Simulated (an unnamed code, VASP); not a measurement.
# Cross-check of TiTeS (1T-TiSTe 3 layers, AA) between VASP and the unnamed code

Aim: how closely do two programs agree when they are given the same cell, functional and k mesh? Of the first pair: The structure shown is the start of the unnamed-code relaxation below; VASP solves that cell, so the two are compared at the walk's first step.

Calculated with the unnamed code; plane waves, with VASP 6.6.1 beside it; PBE with D3(BJ).

### 1. Set-up

The cell holds 9 atoms: 3 Te, 3 Ti and 3 S. Its edges and angles: a = 3.580 Å, b = 3.580 Å, c = 63.815 Å, α = 90.0°, β = 90.0°, γ = 120.0°. Vacuum lies along c.

### 2. The unnamed code: relaxation, PBE with D3(BJ)

The unnamed code runs on its default PAW (the set named soft_2) files.

The two programs are compared at the cell with which this relaxation starts, whose forces are those of its first step.

Input file input.yaml:

```yaml
crystal:
  lattice:
    - [3.58, 0.0, 0.0]
    - [-1.79, 3.1003709455, 0.0]
    - [0.0, 0.0, 63.8152479852]
  atoms:
    - { symbol: Te, position: [0.6666666667, 0.3333333333, 0.3713845946] }
    - { symbol: Ti, position: [0.0, 0.0, 0.4019052373] }
    - { symbol: S, position: [0.3333333333, 0.6666666667, 0.4242207025] }
    - { symbol: Te, position: [0.6666666667, 0.3333333333, 0.473581946] }
    - { symbol: Ti, position: [0.0, 0.0, 0.5041025887] }
    - { symbol: S, position: [0.3333333333, 0.6666666667, 0.526418054] }
    - { symbol: Te, position: [0.6666666667, 0.3333333333, 0.5757792975] }
    - { symbol: Ti, position: [0.0, 0.0, 0.6062999402] }
    - { symbol: S, position: [0.3333333333, 0.6666666667, 0.6286154054] }
  periodic: [true, true, false]
kpoints:
  mp_grid: { grid: [12, 12, 1] }
hamiltonian:
  xc: pbe
  dispersion: d3bj
scf:
  occupations: { method: fermi_dirac, width: 0.05 }
  convergence: { dr2_threshold: 1.0e-09 }
relax:
  f_tol: 0.004
  max_steps: 90
  cell: {}
output:
  write_potential: true
  write_density: true
  volumetric_format: npy
```

Launch:

```
> dft run input.yaml --threads 4 --pin off --max-ram 12288MiB --backend cpu --events-out ev --progress --plain --runs-dir out
```

Numbers of over 12 decimals in the logs are rounded to 6 here.

Log:

```text
Warning: relax.cell: scf.convergence.dr2_threshold = 1e-9 eV is looser than the 1.28983193435e-10 eV advised for a relaxation that steers and ends on the stress (1e-10 eV for each atom of the cell: 9, times the square of relax.cell.stress_2d_tol = 0.05 N/m over 26.4 Å (the atoms' height at the walk's start and 5 Å past either face), 1.893e-2 GPa, over a crystal's default 0.05). What an SCF threshold leaves in a stress goes as its square root, and in the free energy as the threshold itself, and one threshold admits the most on a small cell: [figures from the program's tests cut] Set scf.convergence.dr2_threshold to 1.28983193435e-10 eV or tighter. [rest of the remark cut]
Engine: dft, x86_64-unknown-linux-gnu
Pseudopotentials: kind: paw
Pseudopotential: Te, paw, valence charge 16, recommended cutoff 420 eV (normal), Te.paw
Pseudopotential: Ti, paw, valence charge 12, recommended cutoff 420 eV (normal), Ti.paw
Pseudopotential: S, paw, valence charge 6, recommended cutoff 420 eV (normal), S.paw
Functional definition: PBE
  parameter kappa = 0.804
  parameter beta = 0.066725
  exchange = pbe_x(kappa = kappa, mu = beta*pi^2/3)
  correlation = pbe_c(beta = beta)
Crystal: 9 atoms, lattice volume = 708.306 Å³
Basis set: ecut = 420 eV, 13587 PW (Γ), exchange–correlation on 48×48×864 points (8 copies of the dense FFT grid, shifted against one another)
Bands: 62, of which v1, the nominal top of the filled ones, is band 51 counted from 1 (50 counted from 0)
Symmetry: 6 space group operations
Space group: P3m1 (ITA 156), of the structure as read, at distance tolerance 8.9e-5 Å
k-points: 19 of 144 (time reversal used)
Non-local potential: Te, projectors of the file, l = 0: 2, l = 1: 2, l = 2: 2, l = 3: 2
Non-local potential: Ti, projectors of the file, l = 0: 3, l = 1: 2, l = 2: 3, l = 3: 1
Non-local potential: S, projectors of the file, l = 0: 2, l = 1: 2, l = 2: 2
PAW form: soft (Blöchl's): semilocal exchange-correlation on the pseudo side does not see the compensation charge
PAW one-centre angular grid: Te, 590 points (default); XC on 64 Gauss nodes
PAW one-centre angular grid: Ti, 590 points (default); XC on 64 Gauss nodes
PAW one-centre angular grid: S, 110 points (default); XC on 64 Gauss nodes
Initial density: superposition of atomic densities (neutral atoms: chi_scale 0, normalization atom), corrected by the library's trained network
Initial wavefunctions: pseudopotential atomic-orbital guess
Functional: x = pbe(κ = 0.804, μ = 0.219515), c = pbe(β = 0.066725)
SCF iter   1: F=—  HF=-31157.725730 eV  |F-HF|=—  |Δ(HF+E_count)|=         —  Δρ=1.36e-2  dr2=7.36e1  ethr=1.77e-3  ⟨swp⟩=10.6  Hψ=6165  notcnv=0  defer=2
preconditioner: auto → LDOS  [metal: Δε(μ)=0.019 eV  Ē_g=6.132 eV  σ=0.050 eV  W_gap=0.10  n_scr=40 (ndim 8)  ℏωp=9.7 eV  f_vac=0.684  D(μ)=6.25/eV (n_scr^D=24)  β→1.0]
SCF iter   2: F=—  HF=-31157.292407 eV  |F-HF|=—  |Δ(HF+E_count)|=   4.33e-1  Δρ=5.25e-3  dr2=7.54e-1  ethr=1.77e-3  ⟨swp⟩=2.9  Hψ=1706  notcnv=0  defer=27
SCF iter   3: F=—  HF=-31157.235540 eV  |F-HF|=—  |Δ(HF+E_count)|=   5.69e-2  Δρ=1.93e-3  dr2=2.48e-1  ethr=7.39e-4  ⟨swp⟩=3.3  Hψ=2092  notcnv=0  defer=11
SCF iter   4: F=—  HF=-31157.231834 eV  |F-HF|=—  |Δ(HF+E_count)|=   3.71e-3  Δρ=1.10e-3  dr2=4.06e-2  ethr=2.43e-4  ⟨swp⟩=4.2  Hψ=1887  notcnv=0  defer=4
SCF iter   5: F=—  HF=-31157.229048 eV  |F-HF|=—  |Δ(HF+E_count)|=   2.79e-3  Δρ=3.12e-4  dr2=4.70e-3  ethr=3.98e-5  ⟨swp⟩=3.1  Hψ=1857  notcnv=0  defer=2
SCF iter   6: F=—  HF=-31157.228971 eV  |F-HF|=—  |Δ(HF+E_count)|=   7.68e-5  Δρ=1.45e-4  dr2=5.15e-4  ethr=4.61e-6  ⟨swp⟩=2.8  Hψ=1684  notcnv=0  defer=2
SCF iter   7: F=—  HF=-31157.229052 eV  |F-HF|=—  |Δ(HF+E_count)|=   8.08e-5  Δρ=4.54e-5  dr2=9.24e-5  ethr=5.05e-7  ⟨swp⟩=2.5  Hψ=1620  notcnv=0  defer=2
SCF iter   8: F=—  HF=-31157.229082 eV  |F-HF|=—  |Δ(HF+E_count)|=   2.97e-5  Δρ=1.37e-5  dr2=2.56e-6  ethr=9.06e-8  ⟨swp⟩=2.1  Hψ=1644  notcnv=0  defer=2
SCF iter   9: F=—  HF=-31157.229268 eV  |F-HF|=—  |Δ(HF+E_count)|=   1.86e-4  Δρ=4.26e-6  dr2=1.47e-7  ethr=2.51e-9  ⟨swp⟩=3.2  Hψ=2221  notcnv=0  defer=2
SCF iter  10: F=—  HF=-31157.229268 eV  |F-HF|=—  |Δ(HF+E_count)|=   5.75e-7  Δρ=1.46e-6  dr2=2.07e-8  ethr=1.44e-10  ⟨swp⟩=3.0  Hψ=2286  notcnv=0  defer=2
SCF iter  11: F=—  HF=-31157.229269 eV  |F-HF|=—  |Δ(HF+E_count)|=   8.06e-8  Δρ=5.25e-7  dr2=4.21e-9  ethr=2.03e-11  ⟨swp⟩=3.1  Hψ=2406  notcnv=0  defer=2
[...]
SCF iter   4: F=—  HF=-31157.855211 eV  |F-HF|=—  |Δ(HF+E_count)|=   1.25e-8  Δρ=1.07e-6  dr2=1.45e-8  ethr=2.46e-10  ⟨swp⟩=2.9  Hψ=1743  notcnv=0
SCF iter   5: F=—  HF=-31157.855211 eV  |F-HF|=—  |Δ(HF+E_count)|=   6.67e-9  Δρ=2.85e-7  dr2=2.50e-9  ethr=1.42e-11  ⟨swp⟩=4.1  Hψ=2970  notcnv=0
SCF iter   6: F=-31157.855211 eV  HF=-31157.855211 eV  |F-HF|=1.62e-9  |Δ(HF+E_count)|=   2.88e-9  Δρ=1.06e-7  dr2=4.61e-10  ethr=1.00e-12  ⟨swp⟩=15.9  Hψ=9313  notcnv=0
SCF 8 converged in 6 iterations: F = -31157.855211 eV  dr2 = 4.61e-10
relax step   8: F+E_penalty+E_count = -31157.85521091 eV  Δ(F+E_penalty+E_count) = +7.758e-4 eV  max|allowed force component| = 1.106e-3 eV/Å  Δτ_max = 0.0000 Å  P = +0.017 N/m  Ω = 685.534 Å³  fix = [c, alpha, beta]  reactions: c +0.000 N/m  stress off target by 1.73e-2 N/m on what of the cell is left free  SCF on the basis re-selected at this cell (its energy is not comparable with the rows above)  (6 SCF iters)
basis re-selected at this cell: Δ(F+E_penalty+E_count) = +7.758e-4 eV, ΔP = +0.007 N/m vs the last step (what re-selecting the basis moved, of the pressure what is left beyond the Pulay correction that the steps carried, after the strain that the cell walked since its last selection, with what the two solves' SCF thresholds leave and, on support functions, any second-order correction that the steps lacked; it is no m [...]
WARN: The output density's exchange-correlation potential varies sharply where the density is thin. Do not read a vacuum level from v_tot or v_xc, or from such a field of the output density. On a cell that repeats whose density bears no net charge and no dipole along the vacuum's axis use v_es (v_loc + v_h of the components); under efield.dipole_correction with no amplitude use v_es + v_field, which holds any externa [...]
SCF converged after 6 iterations
Free energy (F): -31157.855211 eV
Harris-Foulkes:  -31157.855211 eV  (|F-HF|=1.62e-9)
Internal energy: -31157.822959 eV  (E = F + TS)
E sigma→0 (E₀):  -31157.839085 eV
Entropy (-TS):   -0.032252 eV (-3.584 meV/atom)
Fermi energy:    -4.869813 eV
--- Per-component energies (eV) ---
  E_band       = -2805.968463
  E_kinetic    = 1683.338200
  E_local      = -882763.796871  (includes V_loc(G=0)·N_el)
  E_nonlocal   = -822.964473
  E_hartree    = 440854.294229
  E_xc         = -960.500650
  E_vxc        = -945.769221  (∫ρ·V_xc dr)
  E_paw        = -18929.701847  (= ΣΔE_a)
  E_vpaw       = -1665.366716  (= ΣTr[D̂ρ^β])
  E_aug_tail   = -0.000161  (compensation charges beyond the density's cutoff)
  E_ewald      = 429785.203608
  E_disp       = -3.694992  (pairwise vdW)
  E_smearing   = -0.032252  (= −TS)
  E_closure    = -0.000000  (closes the sum)
  Σ components = -31157.855211   (vs F -31157.855211, Δ=0.00e0)
--- Forces (eV/Å), atoms counted from 1 ---
  atom   1  Te    -0.00000000     0.00000000    -0.00035372
  atom   2  Ti    -0.00000000    -0.00000000    -0.00049291
  atom   3  S      0.00000000    -0.00000000     0.00104182
  atom   4  Te    -0.00000000     0.00000000    -0.00089462
  atom   5  Ti    -0.00000000    -0.00000000    -0.00050901
  atom   6  S      0.00000000    -0.00000000     0.00029374
  atom   7  Te    -0.00000000     0.00000000    -0.00034150
  atom   8  Ti     0.00000000    -0.00000000     0.00015030
  atom   9  S      0.00000000    -0.00000000     0.00110602
  max |Σ_I F_I| component: 1.17e-7 eV/Å
--- 2D stress c σ (N/m, compression-positive) ---
        0.017313       0.000000      -0.000000
       -0.000000       0.017313       0.000000
       -0.000000       0.000000       0.000000
  P = ½ c Tr σ = 0.0173 N/m
--- Band table (eV; the first three rows and the last of 19) ---
  k-point 0: bands = [... 47 lower, -4.5666, -4.5666, -4.5591, -4.5591, -3.9191, -3.9191, -3.8799, -3.8181, ... 7 higher]
  k-point 1: bands = [... 47 lower, -4.9467, -4.8218, -4.7863, -4.7529, -4.2437, -4.2205, -4.2036, -3.7218, ... 7 higher]
  k-point 2: bands = [... 47 lower, -5.8255, -5.1843, -5.1277, -5.0783, -4.4268, -4.4043, -4.3914, -3.6116, ... 7 higher]
  k-point 18: bands = [... 47 lower, -7.2533, -7.2500, -7.1730, -7.0904, -3.9476, -3.9360, -3.9024, -3.8870, ... 7 higher]
  the weakly bound empty levels are not read free of the cell's end (no_gap_told)
--- Relaxed structure (7 steps of the walk, 7 accepted, 1 SCFs on fresh bases) ---
  F+E_penalty+E_count = -31157.85521091 eV   max|allowed force component| = 1.106e-3 eV/Å   (the final SCF, on the basis selected at the relaxed cell)
  cell:  # Å, volume = 685.5344 Å³
    - [3.521982, 0.0, 0]
    - [-1.760991, 3.050126, 0]
    - [0, 0, 63.8152479852]
  atoms:
    - { symbol: Te, position: [0.666667, 0.333333, 0.378963] }
    - { symbol: Ti, position: [0, 0, 0.408792] }
    - { symbol: S, position: [0.333333, 0.666667, 0.428563] }
    - { symbol: Te, position: [0.666667, 0.333333, 0.474970] }
    - { symbol: Ti, position: [0, 0, 0.504672] }
    - { symbol: S, position: [0.333333, 0.666667, 0.524465] }
    - { symbol: Te, position: [0.666667, 0.333333, 0.570848] }
    - { symbol: Ti, position: [0, 0, 0.600704] }
    - { symbol: S, position: [0.333333, 0.666667, 0.620330] }
```

Wall time 2.4 min (4 threads of Intel Xeon Platinum 8375C at 2.90GHz (Ice Lake), shared host); peak memory 1.8 GiB.

(Part 1 of 2 ends here.)

[Lines on the potential files, build, host, timing and source positions are cut from VASP's logs without a mark.]

[Logs are printed without paths, hosts, clocks, repeated set-up lines and the standing remarks that a program may print on its own settings, such as how far it seeks lower states.]

[Hosts, paths, dates, database ids (printed as entryN), source tags and the programs' standing remarks are cut or masked in the printed files.]

[VASP runs that did not converge can be left out without a line of their own.]
